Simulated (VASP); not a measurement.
These are PBEsol GGA, VASP's PBE PAW potentials (set 64) (plane waves; VASP 6.6.1) values and carry that method's errors.

Input for VASP

### INCAR
```
SYSTEM = BAs
PREC = Accurate
ENCUT = 520
EDIFF = 1E-6
NELM = 100
ALGO = Normal
LREAL = .FALSE.
LASPH = .TRUE.
ISMEAR = 0
SIGMA = 0.05
GGA = PS
LMAXMIX = 4
LWAVE = .TRUE.
LCHARG = .FALSE.
LORBIT = 11
ISIF = 2
```

### KPOINTS
```
Automatic
0
G
 5 7 7
0 0 0
```

### KPOINTS_OPT
```
k-points along high-symmetry lines
15
Line-mode
Reciprocal
  0.000000   0.000000   0.000000 ! GAMMA
  0.500000   0.500000   0.000000 ! S

  0.000000   0.000000   0.000000 ! GAMMA
  0.000000   0.000000   0.500000 ! Z

  0.000000   0.000000   0.000000 ! GAMMA
  0.500000   0.000000   0.000000 ! X

  0.000000   0.000000   0.000000 ! GAMMA
  0.000000   0.500000   0.000000 ! Y

  0.000000   0.000000   0.000000 ! GAMMA
  0.500000   0.000000   0.500000 ! U

  0.000000   0.000000   0.000000 ! GAMMA
  0.000000   0.500000   0.500000 ! T

  0.500000   0.500000   0.000000 ! S
  0.500000   0.500000   0.500000 ! R

  0.000000   0.000000   0.500000 ! Z
  0.500000   0.500000   0.500000 ! R
```

### POSCAR
```
BAs
4.8685860
  1.0000000911   0.0000000000   0.0000000000
  0.0000000000   0.7082657355   0.0000000000
  0.0000000000   0.0000000000   0.6903929158
B As
2 2
Direct
  0.9989812009   0.0000000000   0.0000000000
  0.4989812009   0.5000000000   0.5000000000
  0.2510187991   0.0000000000   0.5000000000
  0.7510187991   0.5000000000   0.0000000000
```

POTCAR, in this order: B As (PBE.64 set). Program: vasp_std.

The run wrote:

OUTCAR:
```
 ion  position               nearest neighbor table
   1  0.999  0.000  0.000-   3 2.08   3 2.08   4 2.10   4 2.10
   2  0.499  0.500  0.500-   4 2.08   4 2.08   3 2.10   3 2.10
   3  0.251  0.000  0.500-   1 2.08   1 2.08   2 2.10   2 2.10
   4  0.751  0.500  0.000-   2 2.08   2 2.08   1 2.10   1 2.10
  LATTYP: Found a simple orthorhombic cell.
 ALAT       =     3.3612372845
 B/A-ratio  =     1.0258878955
 C/A-ratio  =     1.4484506839
 Subroutine PRICEL returns following result:
  LATTYP: Found a body centered orthorhombic cell.
 ALAT       =     3.3612372845
 B/A-ratio  =     1.0258878955
 C/A-ratio  =     1.4484506839
 Subroutine GETGRP returns: Found  4 space group operations
The static configuration has the point symmetry C_2v.
The dynamic configuration has the point symmetry C_2v.
 Subroutine INISYM returns: Found  4 space group operations
 Subroutine IBZKPT returns following result:
 Found     48 irreducible k-points:

 Following reciprocal coordinates:
            Coordinates               Weight
  0.000000  0.000000  0.000000      1.000000
  0.200000  0.000000  0.000000      2.000000
...
```

**OSZICAR**
```
       N       E                     dE             d eps       ncg     rms          rms(c)
DAV:   1     0.452017593188E+02    0.45202E+02   -0.68078E+03  1152   0.116E+03
DAV:   2    -0.222986757034E+02   -0.67500E+02   -0.62096E+02  1668   0.168E+02
DAV:   3    -0.254123182174E+02   -0.31136E+01   -0.30902E+01  1476   0.393E+01
DAV:   4    -0.254476901084E+02   -0.35372E-01   -0.35271E-01  1468   0.418E+00
DAV:   5    -0.254484028411E+02   -0.71273E-03   -0.71256E-03  1492   0.470E-01    0.650E+00
DAV:   6    -0.244930000732E+02    0.95540E+00   -0.18740E+00  1392   0.803E+00    0.329E+00
DAV:   7    -0.243744632324E+02    0.11854E+00   -0.30778E-01  1640   0.336E+00    0.121E+00
DAV:   8    -0.243567626423E+02    0.17701E-01   -0.31698E-02  1384   0.124E+00    0.155E-01
DAV:   9    -0.243569189922E+02   -0.15635E-03   -0.13805E-03  1464   0.287E-01    0.641E-02
DAV:  10    -0.243570427411E+02   -0.12375E-03   -0.36603E-04  1424   0.116E-01    0.251E-02
DAV:  11    -0.243570439244E+02   -0.11833E-05   -0.45885E-05  1524   0.487E-02    0.125E-02
DAV:  12    -0.243570435131E+02    0.41124E-06   -0.32611E-06  1372   0.127E-02
   1 F= -.24357044E+02 E0= -.24357044E+02  d E =-.873400E-13
       N       E                     dE             ncg
       N       E                     dE             ncg
       N       E                     dE             ncg
```

File OUTCAR:
```
------------------------ aborting loop because EDIFF is reached ----------------------------------------
  FORCE on cell =-STRESS in cart. coord.  units (eV):
  Direction    XX          YY          ZZ          XY          YZ          ZX
  --------------------------------------------------------------------------------------
  Total       -2.1387726     -2.5537933     -0.0004394      0.0000000      0.0000000      0.0000000
  in kB      -60.7259133    -72.5095457     -0.0124768      0.0000000      0.0000000      0.0000000
  external PRESSURE =     -44.4159786 kB  Pullay stress =       0.0000000 kB
  volume of cell :       56.43
      direct lattice vectors                 reciprocal lattice vectors
     4.868586443  0.000000000  0.000000000     0.205398428  0.000000000  0.000000000
     0.000000000  3.448252644  0.000000000     0.000000000  0.290001953  0.000000000
     0.000000000  0.000000000  3.361237285     0.000000000  0.000000000  0.297509493
  FREE ENERGIE OF THE ION-ELECTRON SYSTEM (eV)
  ---------------------------------------------------
  free  energy   TOTEN  =       -24.3570435131 eV

  energy  without entropy=      -24.3570435131  energy(sigma->0) =      -24.35704351

 total charge

# of ion       s       p       d       tot
------------------------------------------
    1        0.650   1.133   0.000   1.783
    2        0.650   1.133   0.000   1.783
    3        1.176   1.636   0.081   2.894
    4        1.176   1.636   0.081   2.894
--------------------------------------------------
tot          3.652   5.539   0.163   9.353
```
(Selected blocks of OUTCAR.)

### OUTCAR
```
 val. band max:        5.8018731880   @ k =   0.0000   0.0000   0.0000

 cond. band min:       6.7522935174   @ k =   0.0000   0.4286   0.4286


 Fermi energy:         6.0309998553

 k-point     1 :       0.0000    0.0000    0.0000
  band No.  band energies     occupation
      1      -9.4578      2.00000
      2      -5.5050      2.00000
      3      -2.7293      2.00000
      4       1.5886      2.00000
      5       1.9688      2.00000
      6       5.5887      2.00000
      7       5.6115      2.00000
      8       5.8019      2.00000
      9       6.8575      0.00000
     10       7.3832      0.00000
     11       8.6488      0.00000
     12       8.8226      0.00000

 k-point     2 :       0.2000    0.0000    0.0000
  band No.  band energies     occupation
      1      -9.2482      2.00000
      2      -6.3673      2.00000
      3      -1.6006      2.00000
      4       1.8077      2.00000
      5       2.1833      2.00000
      6       4.5697      2.00000
      7       4.7674      2.00000
      8       5.0333      2.00000
      9       6.8173      0.00000
     10       7.9573      0.00000
     11       8.3989      0.00000
     12       9.7396      0.00000

 k-point     3 :       0.4000    0.0000    0.0000
  band No.  band energies     occupation
      1      -8.6276      2.00000
      2      -7.6291      2.00000
      3       0.4246      2.00000
      4       2.4543      2.00000
      5       2.5861      2.00000
      6       2.8141      2.00000
      7       3.4859      2.00000
      8       3.8136      2.00000
      9       7.0701      0.00000
     10       7.6589      0.00000
     11       9.2527      0.00000
     12      10.7688      0.00000

 k-point     4 :       0.0000    0.1429    0.0000
  band No.  band energies     occupation
      1      -9.2468      2.00000
      2      -5.4848      2.00000
      3      -2.5916      2.00000
      4       0.6400      2.00000
      5       2.1547      2.00000
      6       4.0777      2.00000
...
```

The compound is BAs in the zinc blende structure. This cell is bulk BAs strained like a (110) film, without vacuum: +2 % along both in-plane axes (a and b), with almost no stress left along c. It holds two primitive cells, so the bands are folded, and the k-points of the band edges belong to this cell's zone, not to that of the primitive cell.
